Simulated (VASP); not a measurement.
**SrC2: Sr into a neighbouring Sr vacancy**

Wanted: the minimum-energy path in SrC2 for this move: Sr into a neighbouring Sr vacancy. The start is a cell from a database of measured crystal structures.

Calculated with VASP 6.6.1; LDA; plane waves and PAW (Sr_sv, C).

### Step 1. The host crystal

Symmetry: I4/mmm, No. 139, tetragonal system. The conventional cell has a = 4.114 Å, b = 4.114 Å, c = 6.766 Å, α = 90.00°, β = 90.00°, γ = 90.00°. Nearest to Sr lie 10 C at 2.79 to 2.97 Å. C has 1 C at 1.19 Å and 5 Sr at 2.79 to 2.97 Å nearest. Farther neighbours are not listed.

### Step 2. Relax the host

First cell and atoms are relaxed at a raised cutoff, so that later runs start from this functional's own cell.

Input file INCAR:

```
SYSTEM = SrC2
PREC = Accurate
ENCUT = 520
EDIFF = 1E-06
NELM = 120
ISMEAR = 0
SIGMA = 0.1
LREAL = .FALSE.
ALGO = Normal
GGA = CA
NBANDS = 15
LORBIT = 11
LWAVE = .FALSE.
LCHARG = .FALSE.
KPAR = 3
IBRION = 2
NSW = 40
ISIF = 3
EDIFFG = -0.02
POTIM = 0.4
```

Input file POSCAR:

```
SrC2
1.0
   -2.0571500000      2.0571500000      3.3830000000
    2.0571500000     -2.0571500000      3.3830000000
    2.0571500000      2.0571500000     -3.3830000000
Sr C
1 2
Direct
    0.0000000000      0.0000000000      0.0000000000
    0.5880000000      0.5880000000      0.0000000000
    0.4120000000      0.4120000000      0.0000000000
```

Input file KPOINTS:

```
Automatic mesh
0
Gamma
6 6 6
0 0 0
```

Potentials, in the order of the species: Sr_sv and C (LDA family, release 64).

Started as:

```
$ mpirun -np 3 vasp_std
```

The log of the run:

```text
[banner, memory and clock lines left out]
running    3 mpi-ranks, on    1 nodes
 distrk:  each k-point on    1 cores,    3 groups
 distr:  one band on    1 cores,    1 groups

 POSCAR found type information on POSCAR SrC
 POSCAR found :  2 types and       3 ions
 LDA part: xc-table for (Slater(with rela. corr.)+CA(PZ))
 , standard interpolation
 POSCAR, INCAR and KPOINTS ok, starting setup
 FFT: planning ... GRIDC
 FFT: planning ... GRID_SOFT
 FFT: planning ... GRID
 WAVECAR not read
 entering main loop
       N       E                     dE             d eps       ncg     rms          rms(c)
DAV:   1     0.688484835536E+02    0.68848E+02   -0.88494E+03   900   0.110E+03
DAV:   2    -0.209877274872E+02   -0.89836E+02   -0.86272E+02  1139   0.215E+02
DAV:   3    -0.255580473188E+02   -0.45703E+01   -0.45555E+01  1312   0.452E+01
DAV:   4    -0.256888385422E+02   -0.13079E+00   -0.13077E+00  1290   0.687E+00
DAV:   5    -0.256905374432E+02   -0.16989E-02   -0.16989E-02  1260   0.695E-01    0.142E+01
DAV:   6    -0.218188205084E+02    0.38717E+01   -0.78738E+00  1054   0.154E+01    0.118E+01
DAV:   7    -0.215593551219E+02    0.25947E+00   -0.20586E+00  1251   0.825E+00    0.789E+00
DAV:   8    -0.215775951981E+02   -0.18240E-01   -0.43073E-01  1097   0.368E+00    0.175E+00
DAV:   9    -0.215484542656E+02    0.29141E-01   -0.13354E-01  1159   0.187E+00    0.508E-01
DAV:  10    -0.215492684294E+02   -0.81416E-03   -0.72040E-03  1133   0.473E-01    0.258E-01
DAV:  11    -0.215489907576E+02    0.27767E-03   -0.85041E-04  1222   0.180E-01    0.114E-01
DAV:  12    -0.215489789056E+02    0.11852E-04   -0.16401E-04  1207   0.802E-02    0.333E-02
DAV:  13    -0.215489801236E+02   -0.12180E-05   -0.74482E-06  1285   0.184E-02    0.180E-02
DAV:  14    -0.215489795749E+02    0.54868E-06   -0.21650E-06  1145   0.832E-03
   1 F= -.21548980E+02 E0= -.21548980E+02  d E =-.215490E+02
 curvature:   0.00 expect dE= 0.000E+00 dE for cont linesearch  0.000E+00
 trial: gam= 0.00000 g(F)=  0.293E+01 g(S)=  0.481E+00 ort = 0.000E+00 (trialstep = 0.100E+01)
 search vector abs. value=  0.341E+01
 bond charge predicted
       N       E                     dE             d eps       ncg     rms          rms(c)
DAV:   1    -0.187690541421E+02    0.27799E+01   -0.33260E+02   900   0.122E+02    0.130E+01
DAV:   2    -0.177504997953E+02    0.10186E+01   -0.16100E+01  1208   0.215E+01    0.640E+00
DAV:   3    -0.176279674909E+02    0.12253E+00   -0.11654E+00  1070   0.546E+00    0.430E+00
DAV:   4    -0.175536418475E+02    0.74326E-01   -0.13820E-01  1317   0.219E+00    0.147E+00
DAV:   5    -0.175461775079E+02    0.74643E-02   -0.27536E-02  1400   0.108E+00    0.309E-01
DAV:   6    -0.175462215262E+02   -0.44018E-04   -0.47611E-03  1161   0.397E-01    0.184E-01
DAV:   7    -0.175461679813E+02    0.53545E-04   -0.48424E-04  1159   0.131E-01    0.291E-02
DAV:   8    -0.175461649671E+02    0.30142E-05   -0.25056E-05  1054   0.385E-02    0.126E-02
DAV:   9    -0.175461643315E+02    0.63559E-06   -0.38485E-06  1274   0.117E-02
   2 F= -.17546164E+02 E0= -.17544815E+02  d E =0.400282E+01
[... from here on, the cycles between the ionic steps are left out ...]
   3 F= -.20818292E+02 E0= -.20818292E+02  d E =0.730688E+00
   4 F= -.21636417E+02 E0= -.21636417E+02  d E =-.874375E-01
   5 F= -.21720371E+02 E0= -.21720371E+02  d E =-.171391E+00
   6 F= -.21732830E+02 E0= -.21732830E+02  d E =-.183850E+00
   7 F= -.21732858E+02 E0= -.21732858E+02  d E =-.183879E+00
   8 F= -.21768030E+02 E0= -.21768030E+02  d E =-.351718E-01
   9 F= -.21776811E+02 E0= -.21776811E+02  d E =-.439524E-01
  10 F= -.21776825E+02 E0= -.21776825E+02  d E =-.439670E-01
  11 F= -.21772330E+02 E0= -.21772330E+02  d E =0.449517E-02
  12 F= -.21777278E+02 E0= -.21777278E+02  d E =-.452930E-03
  13 F= -.21778327E+02 E0= -.21778327E+02  d E =-.104934E-02
  14 F= -.21778393E+02 E0= -.21778393E+02  d E =-.111540E-02
  15 F= -.21778396E+02 E0= -.21778396E+02  d E =-.111831E-02
  16 F= -.21778396E+02 E0= -.21778396E+02  d E =-.111821E-02
  17 F= -.21778283E+02 E0= -.21778283E+02  d E =0.113618E-03
 trial-energy change:    0.000114  1 .order    0.000110   -0.000076    0.000296
 step:   0.1732(harm=  0.1732)  dis= 0.00008  next Energy=   -21.778404 (dE=-0.776E-05)
 bond charge predicted
       N       E                     dE             d eps       ncg     rms          rms(c)
DAV:   1    -0.217785006177E+02   -0.21797E-03   -0.50538E-03   900   0.554E-01    0.728E-02
DAV:   2    -0.217784336934E+02    0.66924E-04   -0.12871E-04  1243   0.867E-02    0.433E-02
DAV:   3    -0.217784084509E+02    0.25242E-04   -0.47797E-05  1228   0.505E-02    0.222E-02
DAV:   4    -0.217784071995E+02    0.12514E-05   -0.63331E-06  1372   0.155E-02    0.589E-03
DAV:   5    -0.217784068421E+02    0.35734E-06   -0.35931E-07   688   0.454E-03
  18 F= -.21778407E+02 E0= -.21778407E+02  d E =-.105577E-04
 curvature:  -0.14 expect dE=-0.108E-05 dE for cont linesearch -0.116E-07
 trial: gam= 0.08658 g(F)=  0.305E-05 g(S)=  0.472E-05 ort = 0.347E-05 (trialstep = 0.713E+00)
 search vector abs. value=  0.945E-05
 reached required accuracy - stopping structural energy minimisation
```

It took 1.9 min on 3 MPI ranks of AMD EPYC 7R43, shared host; peak memory 0.49 GiB; 5.6 min of CPU time.

Lines that name or quote the potential files are left out of all logs, and their timing lines are given in words.

OUTCAR, selected parts (step 2):

```text
ion  position               nearest neighbor table
   1  0.000  0.000  0.000-   2 2.79   3 2.79   2 2.97   3 2.97   2 2.97   2 2.97   2 2.97   3 2.97
                             3 2.97   3 2.97
   2  0.588  0.588  0.000-   3 1.19   1 2.79   1 2.97   1 2.97   1 2.97   1 2.97
   3  0.412  0.412  0.000-   2 1.19   1 2.79   1 2.97   1 2.97   1 2.97   1 2.97

  LATTYP: Found a body centered tetragonal cell.
 ALAT       =     4.1143000000
 C/A-ratio  =     1.6445081788

 Subroutine GETGRP returns: Found 16 space group operations
 (whereof 16 operations were pure point group operations)

The static configuration has the point symmetry D_4h.

 Found     30 irreducible k-points:

   k-points           NKPTS =     30   k-points in BZ     NKDIM =     30   number of bands    NBANDS=     15

   dimension x,y,z NGX =    36 NGY =   36 NGZ =   36
   dimension x,y,z NGXF=    72 NGYF=   72 NGZF=   72

   ENCUT  =  520.0 eV  38.22 Ry    6.18 a.u.   8.30  8.30  8.30*2*pi/ulx,y,z

   NELECT =      18.0000    total number of electrons

 k-points in reciprocal lattice and weights: Automatic mesh
   0.00000000  0.00000000  0.00000000       0.005
   0.16666667  0.00000000  0.00000000       0.037
   0.33333333 -0.00000000  0.00000000       0.037
   0.50000000 -0.00000000  0.00000000       0.019
   0.16666667  0.16666667  0.00000000       0.037
   0.33333333  0.16666667  0.00000000       0.074
   0.50000000  0.16666667  0.00000000       0.074
  -0.33333333  0.16666667  0.00000000       0.074
  -0.16666667  0.16666667  0.00000000       0.019
[...]
-0.33333333 -0.33333333  0.33333333       0.009
   0.50000000  0.50000000  0.50000000       0.005

 average (electrostatic) potential at core
       1 -37.7072       2 -55.6212       3 -55.6212

 E-fermi :   1.3475

 k-point     1 :       0.0000    0.0000    0.0000
  band No.  band energies     occupation
    ...
      5     -11.5820      2.00000
      6      -1.5217      2.00000
      7      -1.3185      2.00000
      8      -0.0494      2.00000
      9      -0.0494      2.00000
     10       4.1620      0.00000
     11       4.1620      0.00000
     12       5.2403      0.00000
     13       6.3709      0.00000
     14       7.6847      0.00000
    ...

 k-point     2 :       0.1667    0.0000    0.0000
  band No.  band energies     occupation
    ...
      5     -11.3739      2.00000
      6      -2.1662      2.00000
      7      -0.8825      2.00000
      8      -0.3208      2.00000
      9      -0.1761      2.00000
     10       4.3253      0.00000
     11       4.5599      0.00000
     12       5.6824      0.00000
     13       7.0569      0.00000
     14       8.3248      0.00000
    ...

 k-point     3 :       0.3333   -0.0000    0.0000
  band No.  band energies     occupation
    ...
      5     -11.0122      2.00000
      6      -2.7652      2.00000
      7      -1.2262      2.00000
      8      -0.7837      2.00000
      9       0.2391      2.00000
     10       4.9491      0.00000
     11       5.6318      0.00000
     12       6.8976      0.00000
     13       8.2630      0.00000
     14       9.1361      0.00000
    ...

  Total        0.0099406      0.0099406      0.0130021      0.0000000     -0.0000000      0.0000000
  in kB        0.2979311      0.2979311      0.3896869      0.0000000     -0.0000000      0.0000000
  external PRESSURE =       0.3285164 kB  Pullay stress =       0.0000000 kB

  energy-cutoff  :      520.00
  volume of cell :       53.46
      direct lattice vectors                 reciprocal lattice vectors
    -1.998583272  1.998583272  3.345824248     0.000000000  0.250177216  0.149440007
     1.998583272 -1.998583272  3.345824248     0.250177216  0.000000000  0.149440007
     1.998583272  1.998583272 -3.345824248     0.250177216  0.250177216  0.000000000

 POSITION                                       TOTAL-FORCE (eV/Angst)
 -----------------------------------------------------------------------------------
      0.00000      0.00000      0.00000         0.000000      0.000000      0.000000
      0.00000      0.00000      3.97240         0.000000      0.000000     -0.006286
      0.00000      0.00000      2.71925        -0.000000     -0.000000      0.006286
 -----------------------------------------------------------------------------------
    total drift:                                0.000000      0.000000      0.000000

  FREE ENERGIE OF THE ION-ELECTRON SYSTEM (eV)
  ---------------------------------------------------
  free  energy   TOTEN  =       -21.7784068421 eV

  energy  without entropy=      -21.7784068421  energy(sigma->0) =      -21.77840684

 reached required accuracy - stopping structural energy minimisation

 total charge
# of ion       s       p       d       tot
------------------------------------------
    1        2.010   5.798   0.197   8.004
    2        0.925   1.600   0.000   2.525
    3        0.925   1.600   0.000   2.525
--------------------------------------------------
tot          3.859   8.998   0.197  13.054

[... 3 further parts left out ...]
```

The gap is read on the k-mesh alone, so it is an upper bound where the band edges lie off the mesh. The run keeps the 16 symmetry operations of its start, so it cannot find a distortion of lower symmetry.

Relaxation path:

| step | energy less that of the first step (eV) | largest force (eV/Å) | pressure (GPa) | volume (Å³) |
| --- | --- | --- | --- | --- |
| 1 | 0.0000 | 6.1619 | 2.86 | 57.27 |
| 2 | 4.0028 | 8.4467 | -17.24 | 59.39 |
| 3 | 0.7307 | 8.1062 | -13.60 | 58.13 |
| 4 | -0.0874 | 3.3673 | -7.38 | 57.63 |
| 5 | -0.1714 | 1.2355 | -4.91 | 57.50 |
| 6 | -0.1838 | 0.0360 | -3.49 | 57.43 |
| 7 | -0.1839 | 0.0981 | -3.41 | 57.43 |
| 8 | -0.2190 | 0.1016 | -1.57 | 55.28 |
| 9 | -0.2278 | 0.1010 | 0.07 | 53.71 |
| 10 | -0.2278 | 0.1008 | 0.15 | 53.63 |
| 11 | -0.2233 | 0.9549 | -1.00 | 53.50 |
| 12 | -0.2283 | 0.1379 | -0.11 | 53.60 |
| 13 | -0.2293 | 0.0150 | 0.03 | 53.49 |
| 14 | -0.2294 | 0.0357 | 0.09 | 53.44 |
| 15 | -0.2294 | 0.0266 | 0.08 | 53.45 |
| 16 | -0.2294 | 0.0233 | 0.07 | 53.45 |
| 17 | -0.2293 | 0.1243 | -0.14 | 53.48 |
| 18 | -0.2294 | 0.0063 | 0.03 | 53.46 |

```csv
"conventional cell, symmetrised",before,after,change
a (Å),4.114,3.997,-2.8 %
b (Å),4.114,3.997,-2.8 %
c (Å),6.766,6.692,-1.1 %
volume (Å³/atom),19.09,17.82,-6.7 %
```

The atoms that moved most (Å, as changes of fractional coordinates times the final cell):

```
atom     dx     dy      dz  length
  C2  0.000  0.000   0.038   0.038
  C3  0.000  0.000  -0.038   0.038
```

Final coordinates:

```xyz
3
Lattice="-1.9986 1.9986 3.3458 1.9986 -1.9986 3.3458 1.9986 1.9986 -3.3458" Properties=species:S:1:pos:R:3 pbc="T T T"
Sr    0.0000    0.0000    0.0000
C     0.0000    0.0000    3.9724
C     0.0000    0.0000    2.7193
```

Numbers from this step:

```yaml
electronic_cycles: 119
electrons: 18
free_energy_toten: -21.78 eV
fermi_energy: 1.347 eV
labelled_metallic_from_the_levels_on_this_mesh: no
gap_on_the_k_mesh: 1.282 eV
least_direct_gap_on_the_k_mesh: 2.149 eV
```

The run ended after 18 ionic steps, 0.229 eV below its first step, once forces and stress met EDIFFG = -0.02.

### Step 3. Relax the host again, on a new basis

The volume changed by more than 5 %, so the plane waves of the start no longer fit; a second relaxation removes that error.

Edit INCAR of step 2 so:

```diff
@@ -16,3 +16,3 @@
 IBRION = 2
-NSW = 40
+NSW = 30
 ISIF = 3
```

Input file POSCAR:

```
SrC2
1.0
   -1.9985832723      1.9985832723      3.3458242482
    1.9985832723     -1.9985832723      3.3458242482
    1.9985832723      1.9985832723     -3.3458242482
Sr C
1 2
Direct
    0.0000000000      0.0000000000      0.0000000000
    0.5936347932      0.5936347932      0.0000000000
    0.4063652068      0.4063652068      0.0000000000
```

Input file KPOINTS:

```
Automatic mesh
0
Gamma
7 7 7
0 0 0
```

Started as:

```
$ mpirun -np 3 vasp_std
```

The log of the run:

```text
[... set-up lines as in an earlier step ...]
 entering main loop
       N       E                     dE             d eps       ncg     rms          rms(c)
DAV:   1     0.667519760982E+02    0.66752E+02   -0.90703E+03  1200   0.112E+03
DAV:   2    -0.207801442541E+02   -0.87532E+02   -0.83634E+02  1609   0.220E+02
DAV:   3    -0.248635595422E+02   -0.40834E+01   -0.40728E+01  1849   0.434E+01
DAV:   4    -0.249514064657E+02   -0.87847E-01   -0.87825E-01  1651   0.585E+00
DAV:   5    -0.249530647520E+02   -0.16583E-02   -0.16582E-02  1754   0.647E-01    0.159E+01
DAV:   6    -0.220083569301E+02    0.29447E+01   -0.57686E+00  1431   0.140E+01    0.135E+01
DAV:   7    -0.217857634501E+02    0.22259E+00   -0.18046E+00  1692   0.785E+00    0.808E+00
DAV:   8    -0.217934407889E+02   -0.76773E-02   -0.33665E-01  1459   0.334E+00    0.129E+00
DAV:   9    -0.217769134974E+02    0.16527E-01   -0.86265E-02  1487   0.156E+00    0.414E-01
DAV:  10    -0.217772300016E+02   -0.31650E-03   -0.48189E-03  1636   0.403E-01    0.198E-01
DAV:  11    -0.217771556737E+02    0.74328E-04   -0.22699E-04  1610   0.104E-01    0.918E-02
DAV:  12    -0.217771338011E+02    0.21873E-04   -0.12615E-04  1568   0.682E-02    0.116E-02
DAV:  13    -0.217771353054E+02   -0.15042E-05   -0.68630E-06  1487   0.200E-02    0.110E-02
DAV:  14    -0.217771344903E+02    0.81506E-06   -0.84277E-07  1035   0.664E-03
   1 F= -.21777134E+02 E0= -.21777134E+02  d E =-.217771E+02
 curvature:   0.00 expect dE= 0.000E+00 dE for cont linesearch  0.000E+00
 trial: gam= 0.00000 g(F)=  0.498E-05 g(S)=  0.116E-04 ort = 0.000E+00 (trialstep = 0.100E+01)
 search vector abs. value=  0.166E-04
 reached required accuracy - stopping structural energy minimisation
```

Elapsed: 16 s, on 3 MPI ranks; peak memory 0.48 GiB.

From OUTCAR (step 3):

```text
  LATTYP: Found a body centered tetragonal cell.
 ALAT       =     3.9971665446
 C/A-ratio  =     1.6740979946

The static configuration has the point symmetry D_4h.

 Found     40 irreducible k-points:

   k-points           NKPTS =     40   k-points in BZ     NKDIM =     40   number of bands    NBANDS=     15

   ENCUT  =  520.0 eV  38.22 Ry    6.18 a.u.   8.14  8.14  8.14*2*pi/ulx,y,z

   NELECT =      18.0000    total number of electrons

 E-fermi :   1.3476

 k-point     1 :       0.0000    0.0000    0.0000
  band No.  band energies     occupation
    ...
      5     -11.5822      2.00000
      6      -1.5220      2.00000
      7      -1.3187      2.00000
      8      -0.0498      2.00000
      9      -0.0498      2.00000
     10       4.1619      0.00000
     11       4.1619      0.00000
     12       5.2403      0.00000
     13       6.3709      0.00000
     14       7.6848      0.00000
    ...

 k-point     2 :       0.1429    0.0000    0.0000
  band No.  band energies     occupation
    ...
      5     -11.4233      2.00000
      6      -2.0656      2.00000
      7      -0.9050      2.00000
      8      -0.2572      2.00000
      9      -0.1776      2.00000
     10       4.2780      0.00000
     11       4.4567      0.00000
     12       5.5655      0.00000
     13       6.8869      0.00000
     14       8.1640      0.00000
    ...

  Total        0.0173555      0.0173555      0.0172503      0.0000000      0.0000000      0.0000000
  in kB        0.5201648      0.5201648      0.5170100      0.0000000      0.0000000      0.0000000
  external PRESSURE =       0.5191132 kB  Pullay stress =       0.0000000 kB

 POSITION                                       TOTAL-FORCE (eV/Angst)
 -----------------------------------------------------------------------------------
      0.00000      0.00000      0.00000         0.000000      0.000000      0.000000
      0.00000      0.00000      3.97240        -0.000000     -0.000000     -0.008036
      0.00000      0.00000      2.71925         0.000000      0.000000      0.008036
 -----------------------------------------------------------------------------------
    total drift:                                0.000000      0.000000      0.000000

  FREE ENERGIE OF THE ION-ELECTRON SYSTEM (eV)
  ---------------------------------------------------
  free  energy   TOTEN  =       -21.7771344903 eV

  energy  without entropy=      -21.7771344903  energy(sigma->0) =      -21.77713449

 total charge
# of ion       s       p       d       tot
------------------------------------------
    1        2.010   5.797   0.197   8.004
    2        0.926   1.600   0.000   2.526
    3        0.926   1.600   0.000   2.526
--------------------------------------------------
tot          3.861   8.998   0.197  13.056

[... 4 parts as in an earlier step ...]

[... 7 further parts left out ...]
```

CONTCAR:

```
SrC2
   1.00000000000000
    -1.9985832723000001    1.9985832723000001    3.3458242482000000
     1.9985832723000001   -1.9985832723000001    3.3458242482000000
     1.9985832723000001    1.9985832723000001   -3.3458242482000000
  Sr              C
     1     2
Direct
     0.0000000000000000    0.0000000000000000    0.0000000000000000
     0.5936347932000032    0.5936347932000032    0.0000000000000000
     0.4063652067999968    0.4063652067999968    0.0000000000000000
```

Little changed from the start: no atom moved by 0.005 Å and no cell edge by 0.1 %.

Numbers from this step:

```yaml
electronic_cycles: 14
fermi_energy: 1.348 eV
gap_on_the_k_mesh: 1.344 eV
least_direct_gap_on_the_k_mesh: 2.255 eV
```

The start already met the threshold, so nothing moved.

[end of part 1 of 4]

[Lines on the potential files, build, host, timing and source positions are cut from VASP's logs without a mark.]

[Logs are printed without paths, hosts, clocks, repeated set-up lines and the standing remarks that a program may print on its own settings, such as how far it seeks lower states.]

[Hosts, paths, dates, database ids (printed as entryN), source tags and the programs' standing remarks are cut or masked in the printed files.]

[Runs that stopped without an error message from VASP are left out.]
